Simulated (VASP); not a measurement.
Input for VASP

INCAR:
```
SYSTEM = HgS
PREC = Accurate
ENCUT = 400
EDIFF = 1E-6
NELM = 100
ALGO = Normal
LREAL = .FALSE.
LASPH = .TRUE.
ISMEAR = 0
SIGMA = 0.05
GGA = PE
LMAXMIX = 6
LWAVE = .FALSE.
LCHARG = .FALSE.
ISIF = 2
```

KPOINTS:
```
Automatic mesh
0
Monkhorst-Pack
6 5 3
0 0 0
```

### POSCAR
```
HgS
1
    0.0000000000     2.9250000000     2.9250000000
    2.9250000000     0.0000000000     2.9250000000
    2.9250000000     2.9250000000     0.0000000000
Hg S
1 1
Direct
  0.0000000000   0.0000000000   0.0000000000
  0.2500000000   0.2500000000   0.2500000000
```

POTCAR, in this order: Hg S (PBE.64 set). Program: vasp_std.

Output

File standard output:
```
 POSCAR found type information on POSCAR HgS
 POSCAR found :  2 types and       2 ions
 Reading from existing POTCAR
 Reading from existing POTCAR
 LDA part: xc-table for (Slater+PW92), standard interpolation

 -----------------------------------------------------------------------------
|                                                                             |
|           W    W    AA    RRRRR   N    N  II  N    N   GGGG   !!!           |
|           W    W   A  A   R    R  NN   N  II  NN   N  G    G  !!!           |
|           W    W  A    A  R    R  N N  N  II  N N  N  G       !!!           |
|           W WW W  AAAAAA  RRRRR   N  N N  II  N  N N  G  GGG   !            |
|           WW  WW  A    A  R   R   N   NN  II  N   NN  G    G                |
|           W    W  A    A  R    R  N    N  II  N    N   GGGG   !!!           |
|                                                                             |
|     Your reciprocal lattice and k-lattice belong to different lattice       |
|     classes:                                                                |
|                                                                             |
|        The reciprocal lattice is body-centered cubic,                       |
|        whereas your k-lattice is triclinic.                                 |
|                                                                             |
|     Results are often still useful ...                                      |
|                                                                             |
 -----------------------------------------------------------------------------

 POSCAR, INCAR and KPOINTS ok, starting setup
 WAVECAR not read
 entering main loop
       N       E                     dE             d eps       ncg     rms          rms(c)
DAV:   1     0.995420145082E+02    0.99542E+02   -0.77677E+03  1194   0.102E+03
DAV:   2    -0.793353964453E+00   -0.10034E+03   -0.95224E+02  1360   0.264E+02
DAV:   3    -0.489445653352E+01   -0.41011E+01   -0.40398E+01  1405   0.547E+01
DAV:   4    -0.492640138379E+01   -0.31945E-01   -0.31941E-01  1320   0.501E+00
DAV:   5    -0.492687832147E+01   -0.47694E-03   -0.47693E-03  1415   0.604E-01    0.111E+01
DAV:   6    -0.447688603736E+01    0.44999E+00   -0.94293E-01  1745   0.152E+01    0.836E+00
DAV:   7    -0.446901922972E+01    0.78668E-02   -0.20564E-01  1205   0.375E+00    0.370E+00
DAV:   8    -0.446705099221E+01    0.19682E-02   -0.24149E-02  1325   0.232E+00    0.318E-01
DAV:   9    -0.446667583610E+01    0.37516E-03   -0.36656E-03  1400   0.105E+00    0.113E-01
DAV:  10    -0.446667975185E+01   -0.39157E-05   -0.30663E-04  1265   0.251E-01    0.675E-02
DAV:  11    -0.446668537666E+01   -0.56248E-05   -0.29791E-05  1355   0.455E-02    0.707E-02
DAV:  12    -0.446668636328E+01   -0.98661E-06   -0.85130E-06  1210   0.250E-02
   1 F= -.44666864E+01 E0= -.44666864E+01  d E =-.158181E-12
```

OUTCAR:
```
------------------------ aborting loop because EDIFF is reached ----------------------------------------
  FORCE on cell =-STRESS in cart. coord.  units (eV):
  Direction    XX          YY          ZZ          XY          YZ          ZX
  --------------------------------------------------------------------------------------
  Total        1.5213010      1.5213010      1.5213010     -0.0000000      0.0000000      0.0000000
  in kB       48.6987837     48.6987837     48.6987837     -0.0000000      0.0000000      0.0000000
  external PRESSURE =      48.6987837 kB  Pullay stress =       0.0000000 kB
  volume of cell :       50.05
      direct lattice vectors                 reciprocal lattice vectors
     0.000000000  2.925000000  2.925000000    -0.170940171  0.170940171  0.170940171
     2.925000000  0.000000000  2.925000000     0.170940171 -0.170940171  0.170940171
     2.925000000  2.925000000  0.000000000     0.170940171  0.170940171 -0.170940171
  FREE ENERGIE OF THE ION-ELECTRON SYSTEM (eV)
  ---------------------------------------------------
  free  energy   TOTEN  =        -4.4666863633 eV

  energy  without entropy=       -4.4666863633  energy(sigma->0) =       -4.46668636
```
(Selected blocks of OUTCAR.)

Task: From input and log, find the fault in this run and mend it.

Result: The cause: the mesh has unequal divisions along equivalent axes and breaks the lattice's symmetry. The run ends without an error. Against the sound run, the energy per atom (σ→0) rises by 0.014 eV/atom; the pressure increases by 0.18 GPa; the band gap rises by 0.58 eV. To mend it, correct KPOINTS.
KPOINTS:
```
Automatic mesh
0
Gamma
6 6 6
0 0 0
```
The mended run (PBE GGA, plane waves, VASP's PBE PAW potentials (set 64)) converges, and its OSZICAR ends with
```
   1 F= -.44950736E+01 E0= -.44948950E+01  d E =-.357089E-03
```

The compound is HgS in the zinc blende structure, metacinnabar; cinnabar is the stable form. The cell was not relaxed at this level.
